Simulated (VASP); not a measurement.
Calculation: PBEsol GGA, VASP's PBE PAW potentials (set 64) (plane waves; VASP).

The input files of a VASP run:

### INCAR
```
# general
SYSTEM =SrO
PREC   =Accurate
ENCUT  =620
LREAL  =.False.   # projection in real space or not
LASPH  =.True.   # aspherical one-centre terms

# electronic loop
EDIFF  =1E-6   # SCF stop (eV)
NELM   =100
ALGO   =Normal   # blocked Davidson
LMAXMIX=4   # l cut-off of mixed one-centre charges

# smearing
ISMEAR =0   # Gaussian
SIGMA  =0.05   # width (eV)

# functional
GGA    =PS   # PBEsol

# ions
IBRION =2
NSW    =40   # most ionic steps
ISIF   =3   # ions, shape and volume
EDIFFG =-0.02
PSTRESS=450

# output
LWAVE  =.False.
LCHARG =.False.
```

File POSCAR:
```
SrO
1
   -0.0000000000     2.3513129496     2.3513129496
    2.3513129496     0.0000000000     2.3513129496
    2.3513129496     2.3513129496    -0.0000000000
Sr O
1 1
Direct
  1.0000000000   0.0000000000   1.0000000000
  0.5000000000   0.5000000000   0.5000000000
```

**KPOINTS**
```
Regular mesh
0
G
10 10 10
0 0 0
```

POTCAR, in this order: Sr_sv O (PBE.64 set). Program: vasp_std.

Output of the run:

### OUTCAR
```
 ion  position               nearest neighbor table
   1  0.000  0.000  0.000-   2 2.35   2 2.35   2 2.35   2 2.35   2 2.35   2 2.35
   2  0.500  0.500  0.500-   1 2.35   1 2.35   1 2.35   1 2.35   1 2.35   1 2.35
  LATTYP: Found a face centered cubic cell.
 ALAT       =     4.7026258992
 Subroutine PRICEL returns:
 Original cell was already a primitive cell.
 Subroutine GETGRP returns: Found 48 space group operations
The static configuration has the point symmetry O_h .
The dynamic configuration has the point symmetry O_h .
 Subroutine INISYM returns: Found 48 space group operations
 Subroutine IBZKPT returns following result:
 Found     47 irreducible k-points:

 Following reciprocal coordinates:
            Coordinates               Weight
  0.000000  0.000000  0.000000      1.000000
  0.100000  0.000000  0.000000      8.000000
  0.200000  0.000000  0.000000      8.000000
  0.300000  0.000000  0.000000      8.000000
  0.400000  0.000000  0.000000      8.000000
  0.500000  0.000000  0.000000      4.000000
  0.100000  0.100000  0.000000      6.000000
  0.200000  0.100000  0.000000     24.000000
  0.300000  0.100000  0.000000     24.000000
  0.400000  0.100000  0.000000     24.000000
  0.500000  0.100000  0.000000     24.000000
 -0.400000  0.100000  0.000000     24.000000
 -0.300000  0.100000  0.000000     24.000000
 -0.200000  0.100000  0.000000     24.000000
 -0.100000  0.100000  0.000000     12.000000
  0.200000  0.200000  0.000000      6.000000
  0.300000  0.200000  0.000000     24.000000
  0.400000  0.200000  0.000000     24.000000
  0.500000  0.200000  0.000000     24.000000
 -0.400000  0.200000  0.000000     24.000000
 -0.300000  0.200000  0.000000     24.000000
 -0.200000  0.200000  0.000000     12.000000
  0.300000  0.300000  0.000000      6.000000
  0.400000  0.300000  0.000000     24.000000
...
```

File OSZICAR:
```
       N       E                     dE             d eps       ncg     rms          rms(c)
DAV:   1     0.884579360143E+02    0.88458E+02   -0.10284E+04  1128   0.156E+03
DAV:   2    -0.103430939060E+02   -0.98801E+02   -0.90334E+02  1528   0.285E+02
DAV:   3    -0.139098707727E+02   -0.35668E+01   -0.35439E+01  1468   0.510E+01
DAV:   4    -0.139878441287E+02   -0.77973E-01   -0.77931E-01  1476   0.689E+00
DAV:   5    -0.139893083432E+02   -0.14642E-02   -0.14641E-02  1464   0.707E-01    0.318E+01
DAV:   6    -0.118690383980E+02    0.21203E+01   -0.89180E+00  1260   0.271E+01    0.342E+01
DAV:   7    -0.117983612372E+02    0.70677E-01   -0.36381E-01  1348   0.625E+00    0.202E+01
DAV:   8    -0.117736907157E+02    0.24671E-01   -0.10380E-01  1320   0.354E+00    0.163E+00
DAV:   9    -0.117732533946E+02    0.43732E-03   -0.11045E-02  1604   0.930E-01    0.224E-01
DAV:  10    -0.117734326488E+02   -0.17925E-03   -0.74689E-04  1220   0.308E-01    0.207E-01
DAV:  11    -0.117734281856E+02    0.44632E-05   -0.99743E-05  1392   0.100E-01    0.662E-02
DAV:  12    -0.117734288513E+02   -0.66570E-06   -0.13617E-05  1408   0.383E-02    0.157E-02
DAV:  13    -0.117734287078E+02    0.14356E-06   -0.24123E-06  1180   0.160E-02
   1 F= -.44710688E+01 E0= -.44710688E+01  d E =-.447107E+01
```

### OUTCAR
```
------------------------ aborting loop because EDIFF is reached ----------------------------------------
  FORCE on cell =-STRESS in cart. coord.  units (eV):
  Direction    XX          YY          ZZ          XY          YZ          ZX
  --------------------------------------------------------------------------------------
  Total        7.2884946      7.2884946      7.2884946      0.0000000      0.0000000      0.0000000
  in kB      449.1455664    449.1455664    449.1455664      0.0000000      0.0000000      0.0000000
  external PRESSURE =      -0.8544336 kB  Pullay stress =     450.0000000 kB
  volume of cell :       26.00
      direct lattice vectors                 reciprocal lattice vectors
     0.000000000  2.351312950  2.351312950    -0.212647151  0.212647151  0.212647151
     2.351312950  0.000000000  2.351312950     0.212647151 -0.212647151  0.212647151
     2.351312950  2.351312950  0.000000000     0.212647151  0.212647151 -0.212647151
  FREE ENERGIE OF THE ION-ELECTRON SYSTEM (eV)
  ---------------------------------------------------
  free  energy   TOTEN  =       -11.7734287078 eV

  energy  without entropy=      -11.7734287078  energy(sigma->0) =      -11.77342871
  enthalpy is  TOTEN    =        -4.4710687979 eV   P V=        7.3023599098

 reached required accuracy - stopping structural energy minimisation
```
(Selected blocks of OUTCAR.)

The compound is SrO in the rock salt structure. It was relaxed first under an external pressure of 45 GPa.
